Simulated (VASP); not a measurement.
Output of a VASP run:

**OSZICAR**
```
       N       E                     dE             d eps       ncg     rms          rms(c)
DAV:   1     0.534964299664E+03    0.53496E+03   -0.19828E+04  1048   0.179E+03
DAV:   2     0.406833357999E+02   -0.49428E+03   -0.48329E+03  1094   0.520E+02
DAV:   3    -0.436593940455E+02   -0.84343E+02   -0.83335E+02  1600   0.206E+02
DAV:   4    -0.477592726559E+02   -0.40999E+01   -0.40940E+01  1464   0.423E+01
DAV:   5    -0.479718309433E+02   -0.21256E+00   -0.21242E+00  1544   0.779E+00    0.249E+01
DAV:   6    -0.377545784671E+02    0.10217E+02   -0.69031E+01  1556   0.743E+01    0.924E+00
DAV:   7    -0.377496915534E+02    0.48869E-02   -0.13255E+01  1308   0.258E+01    0.696E+00
DAV:   8    -0.376281194332E+02    0.12157E+00   -0.89738E-01  1200   0.916E+00    0.291E+00
DAV:   9    -0.376354269774E+02   -0.73075E-02   -0.22173E-01  1518   0.388E+00    0.908E-01
DAV:  10    -0.376308780727E+02    0.45489E-02   -0.57608E-02  1434   0.239E+00    0.356E-01
DAV:  11    -0.376305292327E+02    0.34884E-03   -0.79925E-03  1670   0.699E-01    0.826E-02
DAV:  12    -0.376305003175E+02    0.28915E-04   -0.11050E-03  1512   0.338E-01    0.599E-02
DAV:  13    -0.376304470707E+02    0.53247E-04   -0.61075E-04  1362   0.248E-01    0.133E-02
DAV:  14    -0.376304455143E+02    0.15564E-05   -0.39855E-05  1420   0.673E-02    0.806E-03
DAV:  15    -0.376304441700E+02    0.13443E-05   -0.94257E-06  1338   0.351E-02    0.193E-03
DAV:  16    -0.376304442845E+02   -0.11457E-06   -0.11812E-06   692   0.972E-03
   1 F= -.37630444E+02 E0= -.37630444E+02  d E =-.294999E-41
```

OUTCAR:
```
------------------------ aborting loop because EDIFF is reached ----------------------------------------
  FORCE on cell =-STRESS in cart. coord.  units (eV):
  Direction    XX          YY          ZZ          XY          YZ          ZX
  --------------------------------------------------------------------------------------
  Total        2.4513067      2.4513067      2.4513067      0.0000000      0.0000000     -0.0000000
  in kB       66.7375547     66.7375547     66.7375547      0.0000000      0.0000000     -0.0000000
  external PRESSURE =      66.7375547 kB  Pullay stress =       0.0000000 kB
  volume of cell :       58.85
      direct lattice vectors                 reciprocal lattice vectors
     3.889669000  0.000000000  0.000000000     0.257091285  0.000000000  0.000000000
     0.000000000  3.889669000  0.000000000     0.000000000  0.257091285  0.000000000
     0.000000000  0.000000000  3.889669000     0.000000000  0.000000000  0.257091285
 POSITION                                       TOTAL-FORCE (eV/Angst)
 -----------------------------------------------------------------------------------
      1.94483      1.94483      1.94483         0.000000      0.000000      0.000000
      0.00000      0.00000      0.00000         0.000000      0.000000      0.000000
      1.94483      0.00000      1.94483         0.000000      0.000000      0.000000
      0.00000      1.94483      1.94483         0.000000      0.000000      0.000000
      1.94483      1.94483      0.00000         0.000000      0.000000      0.000000
 -----------------------------------------------------------------------------------
    total drift:                                0.000000      0.000000      0.000000
  FREE ENERGIE OF THE ION-ELECTRON SYSTEM (eV)
  ---------------------------------------------------
  free  energy   TOTEN  =       -37.6304442845 eV

  energy  without entropy=      -37.6304442845  energy(sigma->0) =      -37.63044428
```
(Selected blocks of OUTCAR.)

POSCAR:
```
TiPbO3
1
    3.8896690000     0.0000000000     0.0000000000
    0.0000000000     3.8896690000     0.0000000000
    0.0000000000     0.0000000000     3.8896690000
Ti Pb O
1 1 3
Direct
  0.5000000000   0.5000000000   0.5000000000
  0.0000000000   0.0000000000   0.0000000000
  0.5000000000   0.0000000000   0.5000000000
  0.0000000000   0.5000000000   0.5000000000
  0.5000000000   0.5000000000   0.0000000000
```

Task: Write an INCAR and KPOINTS that could have produced this output.

Result: One answer among several that fit: the input of the run itself, PBE GGA, plane waves, VASP's PBE PAW potentials (set 64).

### KPOINTS
```
Automatic mesh
0
Gamma
6 6 6
0 0 0
```

INCAR:
```
! general
SYSTEM  = TiPbO3
PREC    = Accurate
ENCUT   = 400   ! plane-wave cut-off (eV)
LREAL   = .FALSE.   ! projection in real space or not
LASPH   = .TRUE.

! electronic loop
EDIFF   = 1E-6
NELM    = 100   ! most electronic steps
ALGO    = Normal   ! blocked Davidson
LMAXMIX = 4

! smearing
ISMEAR  = 0
SIGMA   = 0.01

! functional
GGA     = PE   ! PBE

! ions
ISIF    = 2   ! forces and stress, cell fixed

! output
LWAVE   = .FALSE.
LCHARG  = .FALSE.
```

POTCAR, in this order: Ti_sv Pb_d O (PBE.64 set). Program: vasp_std.

At this cut-off the stress carries a Pulay error, which pulls relaxed volumes low.

The structure comes from a computed database's TiPbO3 entry (Pm-3m); how it stands against other phases isn't given here. The cell was not relaxed at this level, and its volume differs by -5.9 % from the start's.
